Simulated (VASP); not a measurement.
Output of a VASP run:

File OSZICAR:
```
       N       E                     dE             d eps       ncg     rms          rms(c)
DAV:   1     0.197755260178E+02    0.19776E+02   -0.31974E+03  3128   0.590E+02
DAV:   2    -0.853651219688E+01   -0.28312E+02   -0.27490E+02  4683   0.102E+02
DAV:   3    -0.935095670816E+01   -0.81444E+00   -0.81303E+00  3712   0.203E+01
DAV:   4    -0.935449063439E+01   -0.35339E-02   -0.35333E-02  3877   0.142E+00
DAV:   5    -0.935449983553E+01   -0.92011E-05   -0.92005E-05  3556   0.636E-02    0.341E+00
DAV:   6    -0.933868979701E+01    0.15810E-01   -0.91947E-03  3362   0.680E-01    0.206E+00
DAV:   7    -0.933143053152E+01    0.72593E-02   -0.18559E-02  3353   0.101E+00    0.846E-02
DAV:   8    -0.933154519163E+01   -0.11466E-03   -0.76794E-04  3187   0.203E-01    0.378E-02
DAV:   9    -0.933160227293E+01   -0.57081E-04   -0.94458E-05  3800   0.733E-02    0.149E-02
DAV:  10    -0.933160418995E+01   -0.19170E-05   -0.70607E-06  3472   0.183E-02    0.498E-03
DAV:  11    -0.933160452107E+01   -0.33112E-06   -0.18061E-06  2998   0.104E-02
   1 F= -.93316045E+01 E0= -.93284435E+01  d E =-.632206E-02
```

### OUTCAR
```
------------------------ aborting loop because EDIFF is reached ----------------------------------------
  FORCE on cell =-STRESS in cart. coord.  units (eV):
  Direction    XX          YY          ZZ          XY          YZ          ZX
  --------------------------------------------------------------------------------------
  Total        0.8016298      1.0148495      0.6677918     -0.1327209      0.2260427      0.2872591
  in kB       28.3965198     35.9495063     23.6555127     -4.7014379      8.0072203     10.1757192
  external PRESSURE =      29.3338463 kB  Pullay stress =       0.0000000 kB
  volume of cell :       45.23
      direct lattice vectors                 reciprocal lattice vectors
     1.877410000  1.083923000  3.704337000     0.266324351  0.153762460  0.089984614
    -1.877410000  1.083923000  3.704337000    -0.266324351  0.153762460  0.089984614
     0.000000000 -2.167846000  3.704337000     0.000000000 -0.307524920  0.089984614
 POSITION                                       TOTAL-FORCE (eV/Angst)
 -----------------------------------------------------------------------------------
     -0.01817     -0.01397      2.47561         0.226855      0.179901      0.650301
      0.01817      0.01397      8.63740        -0.226855     -0.179901     -0.650301
 -----------------------------------------------------------------------------------
    total drift:                               -0.000000      0.000000     -0.000000
  FREE ENERGIE OF THE ION-ELECTRON SYSTEM (eV)
  ---------------------------------------------------
  free  energy   TOTEN  =        -9.3316045211 eV

  energy  without entropy=       -9.3252824575  energy(sigma->0) =       -9.32844349
```
(Selected blocks of OUTCAR.)

File POSCAR:
```
As
1
    1.8774100000     1.0839230000     3.7043370000
   -1.8774100000     1.0839230000     3.7043370000
    0.0000000000    -2.1678460000     3.7043370000
As
2
Direct
  0.2157810000   0.2254570000   0.2270620000
  0.7842190000   0.7745430000   0.7729380000
```

Write an INCAR and KPOINTS that could have produced this output.

One answer among several that fit: the input of the run itself, PBE GGA, plane waves, VASP's PBE PAW potentials (set 64).

**INCAR**
```
NELM = 100
LWAVE = .FALSE.
LASPH = .TRUE.   ! aspherical one-centre terms
LREAL = .FALSE.   ! projection in real space or not
ISIF = 2   ! forces and stress, cell fixed
SYSTEM = As
ALGO = Normal   ! blocked Davidson
GGA = PE
ISMEAR = -1   ! Fermi-Dirac
ENCUT = 300
PREC = Accurate
LCHARG = .FALSE.
EDIFF = 1E-6
LMAXMIX = 4   ! l cut-off of mixed one-centre charges
SIGMA = 0.1   ! width (eV)
```

**KPOINTS**
```
Regular mesh
0
Gamma
7 7 7
```

POTCAR, in this order: As (PBE.64 set). Program: vasp_std.

The structure comes from a computed database's As entry; how it stands against other phases isn't given here. The cell was not relaxed at this level, atoms are displaced from their ideal sites.
